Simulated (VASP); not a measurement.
# Cu16N in VASP: settings compared, part 2 of 2

VASP 6.6.1.

### 3 Single point, optB86b-vdW

INCAR reads:

```
SYSTEM = Cu16N
AGGAC = 0.0
ALGO = Fast
EDIFF = 1E-6
ENCUT = 400
GGA = MK
ISIF = 2
ISMEAR = 1
ISYM = 0
KPAR = 4
LASPH = .TRUE.
LCHARG = .FALSE.
LREAL = Auto
LUSE_VDW = .TRUE.
LWAVE = .FALSE.
NBANDS = 104
NELM = 60
PARAM1 = 0.1234
PARAM2 = 1.0
PREC = Accurate
SIGMA = 0.1
```

KPOINTS reads:

```
k-points
0
G
  6 6 1
  0 0 0
```

POSCAR reads:

```
Cu16N
1.0
    5.1053109602      0.0000000000      0.0000000000
    0.0000000000      5.1053109602      0.0000000000
    0.0000000000      0.0000000000     21.9150000000
Cu N
16 1
Direct
    0.2500000000      0.2500000000      0.1141000000
    0.7500000000      0.2500000000      0.1141000000
    0.2500000000      0.7500000000      0.1141000000
    0.7500000000      0.7500000000      0.1141000000
    0.0000000000      0.0000000000      0.1964000000
    0.5000000000      0.0000000000      0.1964000000
    0.0000000000      0.5000000000      0.1964000000
    0.5000000000      0.5000000000      0.1964000000
    0.2500000000      0.2500000000      0.2767000000
    0.7500000000      0.2500000000      0.2770000000
    0.2500000000      0.7500000000      0.2770000000
    0.7500000000      0.7500000000      0.2797000000
    0.9949000000      0.9949000000      0.3601000000
    0.5051000000      0.9949000000      0.3601000000
    0.9949000000      0.5051000000      0.3601000000
    0.5051000000      0.5051000000      0.3601000000
    0.2500000000      0.2500000000      0.3825000000
```

Potentials or basis: VASP PAW PBE potentials, release 64 (Cu, N).

Launch:

```
$ cat potpaw_PBE.64/Cu/POTCAR potpaw_PBE.64/N/POTCAR > POTCAR
$ mpirun -np 4 vasp_std > vasp.out
```

OUTCAR:

```text
SYSTEM = Cu16N
   EDIFF = 1E-6
   ENCUT = 400
   GGA = MK
   ISIF = 2
   ISMEAR = 1
   ISYM = 0
   LASPH = .TRUE.
   LREAL = Auto
   NELM = 60
   PREC = Accurate

 ion  position               nearest neighbor table
   1  0.250  0.250  0.114-   5 2.55   6 2.55   7 2.55   8 2.55   2 2.55   3 2.55   3 2.55   2 2.55

   2  0.750  0.250  0.114-   5 2.55   6 2.55   7 2.55   8 2.55   1 2.55   4 2.55   4 2.55   1 2.55

   3  0.250  0.750  0.114-   5 2.55   6 2.55   7 2.55   8 2.55   1 2.55   4 2.55   1 2.55   4 2.55
[... 12 lines left out ...]
                            15 2.59  16 2.59  13 2.59  14 2.59
  10  0.750  0.250  0.277-   5 2.53   6 2.53   7 2.53   8 2.53   9 2.55   9 2.55  12 2.55  12 2.55
                            15 2.56  16 2.56  13 2.56  14 2.56
  11  0.250  0.750  0.277-   5 2.53   6 2.53   7 2.53   8 2.53   9 2.55   9 2.55  12 2.55  12 2.55
                            15 2.56  16 2.56  13 2.56  14 2.56
  12  0.750  0.750  0.280-  13 2.50  14 2.50  15 2.50  16 2.50  10 2.55  11 2.55  10 2.55  11 2.55
                             5 2.57   6 2.57   7 2.57   8 2.57
  13  0.995  0.995  0.360-  17 1.91  12 2.50  15 2.50  14 2.50  10 2.56  11 2.56   9 2.59  15 2.60
                            14 2.60
  14  0.505  0.995  0.360-  17 1.91  12 2.50  16 2.50  13 2.50  10 2.56  11 2.56   9 2.59  16 2.60
[... 194 lines left out ...]
      4      -6.6364      2.00000
      5      -6.6364      2.00000
      6      -5.9954      2.00000
[... 2089 lines left out ...]
    101       4.3090      0.00000
    102       4.4197      0.00000
 [bands above 102 left out]

------------------------ aborting loop because EDIFF is reached ----------------------------------------

  FORCE on cell =-STRESS in cart. coord.  units (eV):
  Direction    XX          YY          ZZ          XY          YZ          ZX
  --------------------------------------------------------------------------------------
  -------------------------------------------------------------------------------------
  Total       -6.5747589     -6.5747597     -2.0592927     -0.0000067      0.0000050     -0.0000153
  in kB      -18.4418524    -18.4418547     -5.7762075     -0.0000187      0.0000139     -0.0000428
  external PRESSURE =     -14.2199715 kB  Pullay stress =       0.0000000 kB

 VOLUME and BASIS-vectors are now :
 -----------------------------------------------------------------------------
  energy-cutoff  :      400.00
  volume of cell :      571.20
      direct lattice vectors                 reciprocal lattice vectors
     5.105310960  0.000000000  0.000000000     0.195874455  0.000000000  0.000000000
     0.000000000  5.105310960  0.000000000     0.000000000  0.195874455  0.000000000
     0.000000000  0.000000000 21.915000000     0.000000000  0.000000000  0.045630846

 POSITION                                       TOTAL-FORCE (eV/Angst)
 -----------------------------------------------------------------------------------
      1.27633      1.27633      2.50050         0.000000     -0.000000      0.202625
      3.82898      1.27633      2.50050        -0.000000      0.000000      0.204965
      1.27633      3.82898      2.50050        -0.000000     -0.000000      0.204964
      3.82898      3.82898      2.50050        -0.000000      0.000000      0.213402
      0.00000      0.00000      4.30411        -0.039164     -0.039163     -0.293347
      2.55266      0.00000      4.30411         0.039163     -0.039163     -0.293345
[... 9 lines left out ...]
      2.57869      2.57869      7.89159         0.028961      0.028962      0.050584
      1.27633      1.27633      8.38249         0.000009     -0.000003     -0.040586
 -----------------------------------------------------------------------------------
    total drift:                                0.000005     -0.000003      0.040257

  FREE ENERGIE OF THE ION-ELECTRON SYSTEM (eV)
  ---------------------------------------------------
  free  energy   TOTEN  =       -15.6521863827 eV

  energy  without entropy=      -15.6521445181  energy(sigma->0) =      -15.65217243

Total vdW correction in eV:     36.3001238
```

OSZICAR:

```text
N       E                     dE             d eps       ncg     rms          rms(c)
DAV:   1     0.166232120560E+04    0.16623E+04   -0.66293E+04  4160   0.176E+03
[... 22 lines left out ...]
RMM:  24    -0.156522121779E+02   -0.45343E-05   -0.23368E-06  2935   0.871E-03    0.173E-03
RMM:  25    -0.156522110296E+02    0.11483E-05   -0.64280E-07  2657   0.470E-03    0.944E-04
RMM:  26    -0.156522076215E+02    0.34080E-05   -0.45142E-07  2674   0.359E-03    0.945E-04
RMM:  27    -0.156522042808E+02    0.33408E-05   -0.70450E-07  2784   0.291E-03    0.559E-04
RMM:  28    -0.156521986260E+02    0.56548E-05   -0.79787E-07  2804   0.288E-03    0.738E-04
RMM:  29    -0.156521924112E+02    0.62148E-05   -0.56442E-07  2752   0.334E-03    0.359E-04
RMM:  30    -0.156521857873E+02    0.66239E-05   -0.88221E-07  2804   0.221E-03    0.198E-04
RMM:  31    -0.156521863827E+02   -0.59544E-06   -0.52171E-07  2739   0.190E-03
   1 F= -.15652186E+02 E0= -.15652172E+02  d E =-.418647E-04
```

Run time: 13 min. Hardware: 4 MPI ranks of Intel Xeon Platinum 8488C (Sapphire Rapids), shared host; peak memory 1.6 GiB.

What came out:

* Free energy: -15.6522 eV
* Largest force: 0.299 eV/Å
* Band gap on the k mesh: none (metal or under the smearing width)

Forces in eV/Å, atoms in the order of the input:
```
Cu   0.000  0.000  0.203
Cu   0.000  0.000  0.205
Cu   0.000  0.000  0.205
Cu   0.000  0.000  0.213
Cu  -0.039 -0.039 -0.293
Cu   0.039 -0.039 -0.293
Cu  -0.039  0.039 -0.293
Cu   0.039  0.039 -0.293
Cu   0.000  0.000  0.043
Cu   0.000  0.000  0.047
Cu   0.000  0.000  0.047
Cu   0.000  0.000  0.049
Cu  -0.029 -0.029  0.051
Cu   0.029 -0.029  0.051
Cu  -0.029  0.029  0.051
Cu   0.029  0.029  0.051
N    0.000  0.000 -0.041
```

Levels at points of the mesh, in eV from the Fermi level:
```
           k point  band 89  band 90  band 91  band 92  band 93  band 94
(0.00, 0.00, 0.00)    -0.25    -0.25    -0.24    -0.09     0.02     0.02
(0.50, 0.00, 0.00)    -0.51    -0.02     0.67     0.91     1.01     1.12
(0.00, 0.50, 0.00)    -0.51    -0.02     0.67     0.91     1.01     1.12
(0.50, 0.50, 0.00)    -0.85    -0.23    -0.23     0.18     0.25     1.67
```

Caveat: the cutoff is under 1.25 times the usual one of these potentials, so pressure, stress and relaxed cells hold a basis-set (Pulay) error; the PAW data sets were made with another functional, which shifts forces and pressure a little; the run has no spin polarisation.

### 4 Single point, rev-vdW-DF2

Changes to INCAR since step 3:

```diff
@@ -18,4 +18,5 @@
 PARAM1 = 0.1234
-PARAM2 = 1.0
+PARAM2 = 0.711357
 PREC = Accurate
 SIGMA = 0.1
+ZAB_VDW = -1.8867
```

KPOINTS is that of step 3.

POSCAR is that of step 3.

Potentials or basis: VASP PAW PBE potentials, release 64 (Cu, N).

Launch:

```
$ cat potpaw_PBE.64/Cu/POTCAR potpaw_PBE.64/N/POTCAR > POTCAR
$ mpirun -np 4 vasp_std > vasp.out
```

OUTCAR:

```text
SYSTEM = Cu16N
   EDIFF = 1E-6
   ENCUT = 400
   GGA = MK
   ISIF = 2
   ISMEAR = 1
   ISYM = 0
   LASPH = .TRUE.
   LREAL = Auto
   NELM = 60
   PREC = Accurate

 ion  position               nearest neighbor table
   1  0.250  0.250  0.114-   5 2.55   6 2.55   7 2.55   8 2.55   2 2.55   3 2.55   3 2.55   2 2.55

   2  0.750  0.250  0.114-   5 2.55   6 2.55   7 2.55   8 2.55   1 2.55   4 2.55   4 2.55   1 2.55

   3  0.250  0.750  0.114-   5 2.55   6 2.55   7 2.55   8 2.55   1 2.55   4 2.55   1 2.55   4 2.55
[... 12 lines left out ...]
                            15 2.59  16 2.59  13 2.59  14 2.59
  10  0.750  0.250  0.277-   5 2.53   6 2.53   7 2.53   8 2.53   9 2.55   9 2.55  12 2.55  12 2.55
                            15 2.56  16 2.56  13 2.56  14 2.56
  11  0.250  0.750  0.277-   5 2.53   6 2.53   7 2.53   8 2.53   9 2.55   9 2.55  12 2.55  12 2.55
                            15 2.56  16 2.56  13 2.56  14 2.56
  12  0.750  0.750  0.280-  13 2.50  14 2.50  15 2.50  16 2.50  10 2.55  11 2.55  10 2.55  11 2.55
                             5 2.57   6 2.57   7 2.57   8 2.57
  13  0.995  0.995  0.360-  17 1.91  12 2.50  15 2.50  14 2.50  10 2.56  11 2.56   9 2.59  15 2.60
                            14 2.60
  14  0.505  0.995  0.360-  17 1.91  12 2.50  16 2.50  13 2.50  10 2.56  11 2.56   9 2.59  16 2.60
[... 194 lines left out ...]
      4      -6.6687      2.00000
      5      -6.6687      2.00000
      6      -6.0308      2.00000
[... 2089 lines left out ...]
    101       4.2654      0.00000
    102       4.3722      0.00000
 [bands above 102 left out]

------------------------ aborting loop because EDIFF is reached ----------------------------------------

  FORCE on cell =-STRESS in cart. coord.  units (eV):
  Direction    XX          YY          ZZ          XY          YZ          ZX
  --------------------------------------------------------------------------------------
  -------------------------------------------------------------------------------------
  Total       -5.7429018     -5.7428986     -1.4827640     -0.0000358      0.0000422     -0.0000601
  in kB      -16.1085370    -16.1085280     -4.1590749     -0.0001005      0.0001184     -0.0001687
  external PRESSURE =     -12.1253799 kB  Pullay stress =       0.0000000 kB

 VOLUME and BASIS-vectors are now :
 -----------------------------------------------------------------------------
  energy-cutoff  :      400.00
  volume of cell :      571.20
      direct lattice vectors                 reciprocal lattice vectors
     5.105310960  0.000000000  0.000000000     0.195874455  0.000000000  0.000000000
     0.000000000  5.105310960  0.000000000     0.000000000  0.195874455  0.000000000
     0.000000000  0.000000000 21.915000000     0.000000000  0.000000000  0.045630846

 POSITION                                       TOTAL-FORCE (eV/Angst)
 -----------------------------------------------------------------------------------
      1.27633      1.27633      2.50050         0.000000      0.000001      0.175653
      3.82898      1.27633      2.50050        -0.000001      0.000001      0.177474
      1.27633      3.82898      2.50050        -0.000000     -0.000000      0.177477
      3.82898      3.82898      2.50050        -0.000001      0.000002      0.186928
      0.00000      0.00000      4.30411        -0.039053     -0.039050     -0.292445
      2.55266      0.00000      4.30411         0.039051     -0.039049     -0.292445
[... 9 lines left out ...]
      2.57869      2.57869      7.89159         0.029457      0.029461      0.080924
      1.27633      1.27633      8.38249         0.000055     -0.000041     -0.047395
 -----------------------------------------------------------------------------------
    total drift:                                0.000012     -0.000018      0.056657

  FREE ENERGIE OF THE ION-ELECTRON SYSTEM (eV)
  ---------------------------------------------------
  free  energy   TOTEN  =       -20.6262712943 eV

  energy  without entropy=      -20.6265450081  energy(sigma->0) =      -20.62636253

Total vdW correction in eV:     33.3548507
```

stdout:

```text
POSCAR found type information on POSCAR CuN
 POSCAR found :  2 types and      17 ions
 scaLAPACK will be used
 -----------------------------------------------------------------------------
|                                                                             |
|                                                                             |
|     You have switched on vdW-DFT.                                           |
[... 16 lines left out ...]
 -----------------------------------------------------------------------------

 LDA part: xc-table for (Slater+PW92), standard interpolation
 POSCAR, INCAR and KPOINTS ok, starting setup
 FFT: planning ... GRIDC
 FFT: planning ... GRID_SOFT
 FFT: planning ... GRID
 WAVECAR not read
 entering main loop
```

It took 11 min on 4 MPI ranks of Intel Xeon Platinum 8488C (Sapphire Rapids), shared host; peak memory 1.6 GiB.

Results:

| Property | Result |
| --- | --- |
| Free energy | -20.6263 eV |
| Largest force | 0.298 eV/Å |
| Band gap on the k mesh | none (metal or under the smearing width) |

Forces on the atoms (eV/Å):
```
Cu   0.000  0.000  0.176
Cu   0.000  0.000  0.177
Cu   0.000  0.000  0.177
Cu   0.000  0.000  0.187
Cu  -0.039 -0.039 -0.292
Cu   0.039 -0.039 -0.292
Cu  -0.039  0.039 -0.292
Cu   0.039  0.039 -0.292
Cu   0.000  0.000  0.034
Cu   0.000  0.000  0.045
Cu   0.000  0.000  0.045
Cu   0.000  0.000  0.052
Cu  -0.029 -0.029  0.081
Cu   0.029 -0.029  0.081
Cu  -0.029  0.029  0.081
Cu   0.029  0.029  0.081
N    0.000  0.000 -0.047
```

Caveat: the cutoff is under 1.25 times the usual one of these potentials, so pressure, stress and relaxed cells hold a basis-set (Pulay) error; the PAW data sets were made with another functional, which shifts forces and pressure a little; the run has no spin polarisation.

### 5 Summary

```csv
level,gap on the mesh (eV),largest force (eV/Å)
PBE+D3(BJ),none,0.25
optB86b-vdW,none,0.30
rev-vdW-DF2,none,0.30
```

Alike in all rows: task single point; potentials or basis VASP PAW PBE potentials, release 64 (Cu, N); no spin polarisation; cell as given; k mesh 6 × 6 × 1; cutoff (eV) 400; smearing methfessel-paxton 0.1 eV.

Every run on the cell as given and a fine mesh finds a metal.

Caveats: the cutoff is under 1.25 times the usual one of these potentials, so pressure, stress and relaxed cells hold a basis-set (Pulay) error; the run has no spin polarisation; the PAW data sets were made with another functional, which shifts forces and pressure a little (some runs).

Absolute energies hang on the potentials; compare differences alone.
